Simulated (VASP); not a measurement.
# LaCuS2 (P4/mmm) in VASP: settings compared

Aim: see how the results for LaCuS2 move with the level of theory and the settings. Levels: PBE, r2SCAN. Tasks: single point, relaxation of cell and atoms.

All numbers are computed with VASP 6.6.1; they aren't measurements. Logs are shortened: lines on timing, memory, paths and dates and some standing lists are left out, and cuts for length are marked.

## (1) The cell of the first run

The structure is tetragonal, space group P4/mmm (No. 123). The conventional cell has a = 4.057 Å, b = 4.057 Å, c = 5.517 Å, α = 90.00°, β = 90.00°, γ = 90.00°. Cu (site symmetry 4/mmm) has 6 S at 2.76 to 2.87 Å within 3.6 Å. S (site symmetry 4/mmm) has 2 Cu at 2.76 Å and 4 La at 2.87 Å within 3.6 Å. Within 3.6 Å of S (site symmetry 4/mmm) lie 2 La at 2.76 Å and 4 Cu at 2.87 Å. La (site symmetry 4/mmm) has 6 S at 2.76 to 2.87 Å within 3.6 Å.

## (2) Single point, PBE

Contents of INCAR:

```
SYSTEM = LaCuS2
ALGO = Normal ; EDIFF = 1E-7
ENCUT = 520 ; GGA = PE
ISIF = 2 ; ISMEAR = -1
LASPH = .True. ; LCHARG = .False.
LREAL = .False. ; LWAVE = .False.
NBANDS = 25 ; NELM = 100
PREC = Accurate ; SIGMA = 0.02
```

Contents of KPOINTS:

```
k-points
0
Gamma
  6 6 4
  0 0 0
```

Contents of POSCAR:

```
LaCuS2
1.0
    4.0572739510      0.0000000000      0.0000000000
    0.0000000000      4.0572739510      0.0000000000
    0.0000000000      0.0000000000      5.5169751728
Cu S La
1 2 1
Direct
    0.0000000000      0.0000000000      0.0000000000
    0.0000000000      0.0000000000      0.5000000000
    0.5000000000      0.5000000000      0.0000000000
    0.5000000000      0.5000000000      0.5000000000
```

Potentials or basis: VASP PAW PBE potentials, release 64 (Cu, S, La).

Command:

```bash
cat potpaw_PBE.64/Cu/POTCAR potpaw_PBE.64/S/POTCAR potpaw_PBE.64/La/POTCAR > POTCAR
mpirun -np 1 vasp_std > vasp.out
```

OUTCAR:

```text
SYSTEM = LaCuS2
   EDIFF = 1E-7
   ENCUT = 520
   GGA = PE
   ISIF = 2
   ISMEAR = -1
   LASPH = .True.
   LREAL = .False.
   NELM = 100
   PREC = Accurate

 ion  position               nearest neighbor table
   1  0.000  0.000  0.000-   2 2.76   2 2.76
   2  0.000  0.000  0.500-   1 2.76   1 2.76   4 2.87   4 2.87   4 2.87   4 2.87
   3  0.500  0.500  0.000-   4 2.76   4 2.76
   4  0.500  0.500  0.500-   3 2.76   3 2.76   2 2.87   2 2.87   2 2.87   2 2.87

  LATTYP: Found a simple tetragonal cell.
 ALAT       =     4.0572739510
 C/A-ratio  =     1.3597738874

  Lattice vectors:

 A1 = (   4.0572739510,   0.0000000000,   0.0000000000)
 A2 = (   0.0000000000,   4.0572739510,   0.0000000000)
 A3 = (   0.0000000000,   0.0000000000,   5.5169751728)

Analysis of symmetry for initial positions (statically):
=====================================================================
 Subroutine PRICEL returns:
 Original cell was already a primitive cell.

 Routine SETGRP: Setting up the symmetry group for a
 simple tetragonal supercell.

 Subroutine GETGRP returns: Found 16 space group operations
 (whereof 16 operations were pure point group operations)
 out of a pool of 16 trial point group operations.

The static configuration has the point symmetry D_4h.

Analysis of symmetry for dynamics (positions and initial velocities):
=====================================================================
 Subroutine PRICEL returns:
 Original cell was already a primitive cell.

 Routine SETGRP: Setting up the symmetry group for a
 simple tetragonal supercell.

 Subroutine GETGRP returns: Found 16 space group operations
 (whereof 16 operations were pure point group operations)
 out of a pool of 16 trial point group operations.

The dynamic configuration has the point symmetry D_4h.

 Subroutine INISYM returns: Found 16 space group operations
 (whereof 16 operations are pure point group operations),
 and found     1 'primitive' translations

----------------------------------------------------------------------------------------

                                     Primitive cell

  volume of cell :      90.8175

  direct lattice vectors                    reciprocal lattice vectors
     4.057273951  0.000000000  0.000000000     0.246470909  0.000000000  0.000000000
     0.000000000  4.057273951  0.000000000     0.000000000  0.246470909  0.000000000
     0.000000000  0.000000000  5.516975173     0.000000000  0.000000000  0.181258746

  length of vectors
     4.057273951  4.057273951  5.516975173     0.246470909  0.246470909  0.181258746

  position of ions in fractional coordinates (direct lattice)
     0.000000000  0.000000000  0.000000000
     0.000000000  0.000000000  0.500000000
     0.500000000  0.500000000  0.000000000
     0.500000000  0.500000000  0.500000000

  ion indices of the primitive-cell ions
   primitive index   ion index
                 1           1
                 2           2
                 3           3
                 4           4

----------------------------------------------------------------------------------------

 KPOINTS: k-points

Automatic generation of k-mesh.
 Grid dimensions read from file:
 generate k-points for:    6    6    4

 Generating k-lattice:

  Cartesian coordinates                     Fractional coordinates (reciprocal lattice)
     0.041078485  0.000000000  0.000000000     0.166666667  0.000000000  0.000000000
     0.000000000  0.041078485  0.000000000     0.000000000  0.166666667  0.000000000
     0.000000000  0.000000000  0.045314686     0.000000000  0.000000000  0.250000000

  Length of vectors
     0.041078485  0.041078485  0.045314686

  Shift w.r.t. Gamma in fractional coordinates (k-lattice)
     0.000000000  0.000000000  0.000000000

 Subroutine IBZKPT returns following result:
 ===========================================

 Found     30 irreducible k-points:

 Following reciprocal coordinates:
            Coordinates               Weight
  0.000000  0.000000  0.000000      1.000000
  0.166667  0.000000  0.000000      4.000000
  0.333333  0.000000  0.000000      4.000000
  0.500000  0.000000  0.000000      2.000000
  0.166667  0.166667  0.000000      4.000000
  0.333333  0.166667  0.000000      8.000000
[... 16 lines left out ...]
  0.333333  0.000000  0.500000      4.000000
  0.500000  0.000000  0.500000      2.000000
 [... further k-points ...]
   k-points           NKPTS =     30   k-points in BZ     NKDIM =     30   number of bands    NBANDS=     25
   number of dos      NEDOS =    301   number of ions     NIONS =      4
   total plane-waves  NPLWV =  37800
   dimension x,y,z NGX =    30 NGY =   30 NGZ =   42
   dimension x,y,z NGXF=    60 NGYF=   60 NGZF=   84
   ions per type =               1   2   1
   NGX,Y,Z   is equivalent  to a cutoff of  12.29, 12.29, 12.66 a.u.
   NGXF,Y,Z  is equivalent  to a cutoff of  24.58, 24.58, 25.31 a.u.
 SYSTEM =  LaCuS2
   PREC   = accura    normal or accurate (medium, high low for compatibility)
   ISTART =      0    job   : 0-new  1-cont  2-samecut
   ICHARG =      2    charge: 1-file 2-atom 10-const
   ISPIN  =      1    spin polarized calculation?
   LNONCOLLINEAR =      F non collinear calculations
   LSORBIT =      F    spin-orbit coupling
   LASPH  =      T    aspherical Exc in radial PAW
   ENCUT  =  520.0 eV  38.22 Ry    6.18 a.u.   7.54  7.54 10.26*2*pi/ulx,y,z
   NELM   =    100;   NELMIN=  2; NELMDL= -5     # of ELM steps
   EDIFF  = 0.1E-06   stopping-criterion for ELM
   LREAL  =      F    real-space projection
   EDIFFG = 0.1E-05   stopping-criterion for IOM
   NSW    =      0    number of steps for IOM
   IBRION =     -1    ionic relax: 0-MD 1-quasi-New 2-CG
   NFREE  =      0    steps in history (QN), initial steepest desc. (CG)
   ISIF   =      2    stress and relaxation
   ISYM   =      2    0-nonsym 1-usesym 2-fastsym
   POTIM  = 0.5000    time-step for ionic-motion
   TEBEG  =    0.0;   TEEND  =   0.0 temperature during run
   PSTRESS=    0.0 pullay stress
   NELECT =      34.0000    total number of electrons
   NUPDOWN=      -1.0000    fix difference up-down
   EMIN   =  10.00;   EMAX   =-10.00  energy-range for DOS
   EFERMI =   0.00;   METHOD = LEGACY
   ISMEAR =    -1;   SIGMA  =   0.02  broadening in eV -4-tet -1-fermi 0-gaus
   EFERMI_NEDOS =   21; number of points for ismear=-14 and -15
   IALGO  =     38    algorithm
   IMIX   =      4    mixing-type and parameters
     AMIX     =   0.40;   BMIX     =  1.00
     AMIX_MAG =   1.60;   BMIX_MAG =  1.00
  volume/ion in A,a.u.               =      22.70       153.22
  Fermi-wavevector in a.u.,A,eV,Ry     =   1.179898  2.229684 18.941486  1.392160
  Thomas-Fermi vector in A             =   2.316201
   LORBIT       =      0    0 simple, 1 ext, 2 COOP (PROOUT), +10 PAW based schemes
   GGA     = PE    functional components
[... 5 lines left out ...]
 non-spin polarized calculation
  energy-cutoff  :      520.00
  volume of cell :       90.82
 maximum number of plane-waves:      2492
   NGX = 15   NGY = 15   NGZ = 21

 number of electron      33.9999998 magnetization

 Free energy of the ion-electron system (eV)
  ---------------------------------------------------
  ext. energy  EPLUGINS =         0.00000000
  ---------------------------------------------------
  free energy    TOTEN  =       -21.41347903 eV

  energy without entropy =      -21.41167728  energy(sigma->0) =      -21.41257815

 E-fermi :   6.1118     XC(G=0):  -9.8366

 val. band max:        6.1080096498   @ k =   0.5000   0.0000   0.0000
 cond. band min:       6.1387235925   @ k =   0.5000   0.0000   0.5000
 fundamental gap:      0.0307139427
 Fermi energy:         6.1117877934

 k-point     1 :       0.0000    0.0000    0.0000
  band No.  band energies     occupation
      1     -26.3378      2.00000
      2     -10.2394      2.00000
      3     -10.0765      2.00000
      4     -10.0765      2.00000
      5      -6.9816      2.00000
      6      -6.1320      2.00000
[... 17 lines left out ...]
     24       8.7942      0.00000
     25       8.8937      0.00000

 k-point     2 :       0.1667    0.0000    0.0000
  band No.  band energies     occupation
      1     -26.3293      2.00000
      2     -10.3425      2.00000
      3     -10.2259      2.00000
      4     -10.0528      2.00000
      5      -6.6525      2.00000
      6      -6.0664      2.00000
[... 17 lines left out ...]
     24       8.8947      0.00000
     25       8.9117      0.00000

 k-point     3 :       0.3333    0.0000    0.0000
  band No.  band energies     occupation
      1     -26.3121      2.00000
      2     -10.7720      2.00000
      3     -10.1988      2.00000
      4     -10.0046      2.00000
      5      -6.1176      2.00000
      6      -5.8855      2.00000
[... 17 lines left out ...]
     24       8.9309      0.00000
     25       9.0896      0.00000

 k-point     4 :       0.5000    0.0000    0.0000
  band No.  band energies     occupation
      1     -26.3034      2.00000
      2     -10.9550      2.00000
      3     -10.1851      2.00000
      4      -9.9801      2.00000
      5      -5.9586      2.00000
      6      -5.7004      2.00000
[... 17 lines left out ...]
     24       8.9448      0.00000
     25       9.2133      0.00000
[... 477 lines left out ...]
 k-point    22 :       0.1667    0.0000    0.5000
  band No.  band energies     occupation
      1     -26.3274      2.00000
      2     -10.5165      2.00000
      3     -10.3369      2.00000
      4     -10.0499      2.00000
      5      -6.5497      2.00000
      6      -5.2562      2.00000
[... 17 lines left out ...]
     24       8.6917      0.00000
     25       9.1192      0.00000

 k-point    23 :       0.3333    0.0000    0.5000
  band No.  band energies     occupation
      1     -26.3102      2.00000
      2     -10.7640      2.00000
      3     -10.4790      2.00000
      4     -10.0017      2.00000
      5      -5.9496      2.00000
      6      -5.1432      2.00000
[... 17 lines left out ...]
     24       8.7158      0.00000
     25       9.4106      0.00000

 k-point    24 :       0.5000    0.0000    0.5000
  band No.  band energies     occupation
      1     -26.3016      2.00000
      2     -10.9463      2.00000
      3     -10.4600      2.00000
      4      -9.9772      2.00000
      5      -5.6651      2.00000
      6      -5.0820      2.00000
[... 17 lines left out ...]
     24       8.7444      0.00000
     25       9.8964      0.00000

 [... further k-points ...]
[... 5 lines left out ...]
  --------------------------------------------------------------------------------------
  -------------------------------------------------------------------------------------
  Total       -0.0668331     -0.0668331     -0.0406083      0.0000000      0.0000000      0.0000000
  in kB       -1.1790509     -1.1790509     -0.7163999      0.0000000      0.0000000      0.0000000
  external PRESSURE =      -1.0248339 kB  Pullay stress =       0.0000000 kB

 VOLUME and BASIS-vectors are now :
 -----------------------------------------------------------------------------
  energy-cutoff  :      520.00
  volume of cell :       90.82
      direct lattice vectors                 reciprocal lattice vectors
     4.057273951  0.000000000  0.000000000     0.246470909  0.000000000  0.000000000
     0.000000000  4.057273951  0.000000000     0.000000000  0.246470909  0.000000000
     0.000000000  0.000000000  5.516975173     0.000000000  0.000000000  0.181258746

 POSITION                                       TOTAL-FORCE (eV/Angst)
 -----------------------------------------------------------------------------------
      0.00000      0.00000      0.00000         0.000000      0.000000      0.000000
      0.00000      0.00000      2.75849         0.000000      0.000000      0.000000
      2.02864      2.02864      0.00000         0.000000      0.000000      0.000000
      2.02864      2.02864      2.75849         0.000000      0.000000      0.000000
 -----------------------------------------------------------------------------------
    total drift:                                0.000000      0.000000     -0.000000

  FREE ENERGIE OF THE ION-ELECTRON SYSTEM (eV)
  ---------------------------------------------------
  free  energy   TOTEN  =       -21.4134790283 eV

  energy  without entropy=      -21.4116772801  energy(sigma->0) =      -21.41257815
```

Wall time 76 s (1 thread of Intel Xeon Platinum 8488C (Sapphire Rapids), shared host); peak memory 0.24 GiB.

Results:

```yaml
Free_energy: -21.4135 eV
Pressure: -0.1 GPa
Band_gap_on_the_k_mesh: zero (bands 17 and 18 overlap by 0.40 eV)
```

Levels at points of the mesh, in eV from the Fermi level:
| k point | band 14 | band 15 | band 16 | band 17 | band 18 | band 19 | band 20 | band 21 |
| --- | --- | --- | --- | --- | --- | --- | --- | --- |
| (0.00, 0.00, 0.00) | -1.55 | -1.49 | -1.46 | -1.39 | -0.31 | 0.26 | 2.36 | 2.45 |
| (0.50, 0.00, 0.00) | -1.42 | -1.25 | -0.95 | 0.00 | 2.10 | 2.34 | 2.44 | 2.52 |
| (0.50, 0.50, 0.00) | -1.47 | -1.33 | -1.27 | -1.27 | 0.39 | 1.08 | 1.08 | 2.39 |
| (0.00, 0.00, 0.50) | -1.45 | -1.28 | -1.28 | -1.19 | -0.38 | 2.32 | 2.45 | 2.55 |
| (0.50, 0.00, 0.50) | -1.30 | -1.24 | -0.15 | 0.03 | 1.84 | 2.07 | 2.15 | 2.33 |
| (0.50, 0.50, 0.50) | -1.32 | -1.27 | -1.26 | -1.20 | 2.39 | 2.39 | 2.48 | 2.48 |

Caveat: spin-orbit coupling is left out, which moves the levels of the heavy elements.

[end of part 1 of 2]

The gap in the log of VASP goes by the Fermi energy; the results here count the filled bands.